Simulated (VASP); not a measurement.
OSZICAR of a VASP run on SnS (space group Cmcm):

### OSZICAR
```
       N       E                     dE             d eps       ncg     rms          rms(c)
DAV:   1     0.326543466922E+03    0.32654E+03   -0.17600E+04  3104   0.192E+03
DAV:   2     0.207080020102E+02   -0.30584E+03   -0.30268E+03  3288   0.469E+02
DAV:   3    -0.182886741159E+02   -0.38997E+02   -0.38698E+02  3872   0.157E+02
DAV:   4    -0.196585865668E+02   -0.13699E+01   -0.13689E+01  3520   0.333E+01
DAV:   5    -0.197042119304E+02   -0.45625E-01   -0.45620E-01  4440   0.584E+00    0.796E+00
DAV:   6    -0.191657468082E+02    0.53847E+00   -0.17440E+00  4016   0.831E+00    0.537E+00
DAV:   7    -0.191555687825E+02    0.10178E-01   -0.33296E-01  4248   0.300E+00    0.215E+00
DAV:   8    -0.191518512023E+02    0.37176E-02   -0.39307E-02  3768   0.148E+00    0.288E-01
DAV:   9    -0.191515106291E+02    0.34057E-03   -0.51283E-03  4080   0.505E-01    0.981E-02
DAV:  10    -0.191515482949E+02   -0.37666E-04   -0.39458E-04  3592   0.130E-01    0.593E-02
DAV:  11    -0.191515602567E+02   -0.11962E-04   -0.88919E-05  4768   0.690E-02    0.149E-02
DAV:  12    -0.191515605012E+02   -0.24449E-06   -0.67664E-06  3672   0.170E-02    0.407E-03
DAV:  13    -0.191515606067E+02   -0.10556E-06   -0.12177E-06  3648   0.632E-03    0.122E-03
DAV:  14    -0.191515606061E+02    0.58662E-09   -0.83416E-08  2368   0.263E-03
   1 F= -.19151561E+02 E0= -.19151561E+02  d E =0.000000E+00
```

Task: Which electronic solver shows in the log?

Result: It is blocked Davidson (ALGO = Normal, or the opening steps of other solvers). The INCAR had ALGO = Normal.

Task: Can the final energy be trusted as converged?

Result: The run converged. It stopped with EDIFF = 1E-7, NELM = 100 (PBEsol GGA, plane waves, VASP's PBE PAW potentials (set 64)).

The structure comes from a computed database's SnS entry (Cmcm); how it stands against other phases isn't given here. It was relaxed first, which changed the volume by -7 %.
